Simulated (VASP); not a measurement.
Level of theory: PBE GGA, VASP's PBE PAW potentials (set 64) (plane waves; VASP 6.6.1).

VASP ran on this input.

### POSCAR
```
MnSi
1
    4.5591370000     0.0000000000     0.0000000000
    0.0000000000     4.5591370000     0.0000000000
    0.0000000000     0.0000000000     4.5591370000
Mn Si
4 4
Direct
  0.3635400000   0.1364600000   0.8635400000
  0.1364600000   0.8635400000   0.3635400000
  0.8635400000   0.3635400000   0.1364600000
  0.6364600000   0.6364600000   0.6364600000
  0.6542200000   0.8457800000   0.1542200000
  0.8457800000   0.1542200000   0.6542200000
  0.1542200000   0.6542200000   0.8457800000
  0.3457800000   0.3457800000   0.3457800000
```

### INCAR
```
# general
SYSTEM  = MnSi
PREC    = Accurate
ENCUT   = 300
LREAL   = .FALSE.
LASPH   = .TRUE.

# electronic loop
EDIFF   = 1E-6   # SCF stop (eV)
NELM    = 100   # most electronic steps
ALGO    = Normal   # blocked Davidson
LMAXMIX = 4

# smearing
ISMEAR  = -1   # Fermi-Dirac
SIGMA   = 0.1

# functional
GGA     = PE

# spin
ISPIN   = 2   # spin-polarised

# ions
ISIF    = 2   # forces and stress, cell fixed

# output
LWAVE   = .FALSE.
LCHARG  = .FALSE.
LORBIT  = 11
```

File KPOINTS:
```
Automatic mesh
0
Gamma
3 3 3
0 0 0
```

POTCAR, in this order: Mn_pv Si (PBE.64 set). Program: vasp_std. The INCAR's line for the spin-polarised start is left out here.

At this cut-off the stress carries a Pulay error, which pulls relaxed volumes low. Gaps are read on the run's mesh, which can miss a band edge. The run has a spin-polarised start. Other spin orders were not tried in this run.

Q: Predict the energy per atom (σ→0), cell moment, pressure, largest force, band gap (on the k-mesh).

A: 
```json
{
  "energy per atom (σ→0)": "-7.664 eV/atom",
  "cell_moment": "3.83 μB",
  "band gap (on the k-mesh)": "none (metal, semimetal or under 0.01 eV)",
  "pressure": "-59.0 kbar",
  "largest_force": "0.112 eV/Å"
}
```

**OSZICAR**
```
...
DAV:   8    -0.614389632411E+02    0.14577E+00   -0.22241E+00   864   0.788E+00    0.357E+00
DAV:   9    -0.614198280405E+02    0.19135E-01   -0.24228E-01   872   0.318E+00    0.169E+00
DAV:  10    -0.614254650839E+02   -0.56370E-02   -0.24626E-02   864   0.883E-01    0.963E-01
DAV:  11    -0.614274860605E+02   -0.20210E-02   -0.94574E-03   864   0.486E-01    0.259E-01
DAV:  12    -0.614276365583E+02   -0.15050E-03   -0.14000E-03   816   0.207E-01    0.999E-02
DAV:  13    -0.614277381721E+02   -0.10161E-03   -0.11915E-04   912   0.831E-02    0.430E-02
DAV:  14    -0.614277380643E+02    0.10780E-06   -0.77268E-06   752   0.173E-02
   1 F= -.61427738E+02 E0= -.61315517E+02  d E =-.224442E+00  mag=     3.8282
```

The structure comes from a computed database's MnSi entry, with its cell rescaled, which shifts the pressure; how it stands against other phases isn't given here. The cell was not relaxed at this level. The k-mesh is coarse (spacing up to 0.46 per Å, 2π included), so the numbers may not be converged in it. The run is one of a series of settings (KPOINTS 3×3×3 Γ-centred mesh against the base run), some of them coarse on purpose.
